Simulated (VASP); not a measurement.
OSZICAR of a VASP run on CuTe (a trial cell in the zincblende structure, space group F-43m):

File OSZICAR:
```
       N       E                     dE             d eps       ncg     rms          rms(c)
DAV:   1     0.871868252144E+02    0.87187E+02   -0.61161E+03   480   0.121E+03
DAV:   2    -0.337410970665E+01   -0.90561E+02   -0.85346E+02   480   0.246E+02
DAV:   3    -0.785983777996E+01   -0.44857E+01   -0.43200E+01   652   0.689E+01
DAV:   4    -0.799080544490E+01   -0.13097E+00   -0.13089E+00   604   0.103E+01
DAV:   5    -0.799398311589E+01   -0.31777E-02   -0.31770E-02   680   0.162E+00    0.100E+01
DAV:   6    -0.840827187523E+01   -0.41429E+00   -0.26435E+01   524   0.161E+02    0.861E+00
DAV:   7    -0.688835441092E+01    0.15199E+01   -0.56763E+00   576   0.808E+01    0.251E+00
DAV:   8    -0.689721026279E+01   -0.88559E-02   -0.57408E-01   736   0.195E+01    0.141E+00
DAV:   9    -0.688097564948E+01    0.16235E-01   -0.10705E-01   728   0.101E+01    0.552E-01
DAV:  10    -0.688157780886E+01   -0.60216E-03   -0.41488E-03   540   0.155E+00
   1 F= -.68815778E+01 E0= -.68801690E+01  d E =-.281759E-02
```

Task: Which electronic solver shows in the log?

Result: It is blocked Davidson (ALGO = Normal, or the opening steps of other solvers). The INCAR had ALGO = Normal.

Task: Can the final energy be trusted as converged?

Result: Self-consistency was reached. It stopped with EDIFF = 1E-3, NELM = 100 (PBE GGA, plane waves, VASP's PBE PAW potentials (set 64)).

The structure was generated: CuTe was put into the zincblende type (F-43m), which need not be its known phase. The cell was not relaxed at this level. The run is one of a series of settings (EDIFF = 1E-3 against the base run), some of them coarse on purpose. The electron count is odd and the run is not spin-polarised, which forces a metal.
